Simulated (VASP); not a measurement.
All values below come from PBEsol GGA, VASP's PBE PAW potentials (set 64) (plane waves; VASP 6.6.1).

Gaps are without spin-orbit coupling.

The volume per atom comes out as 29.71 Å³/atom. The band gap (over mesh and band path) is 1.76 eV. The smallest direct gap (over mesh and band path) is 2.50 eV.

Which relaxed crystal gives these values?
A) HgBr, I4/mmm (139)
B) Bi2Te3, R-3m (166)
C) ZrO2, Fm-3m (225)
D) CsSnI3, Pm-3m (221)

A, HgBr, I4/mmm (139)
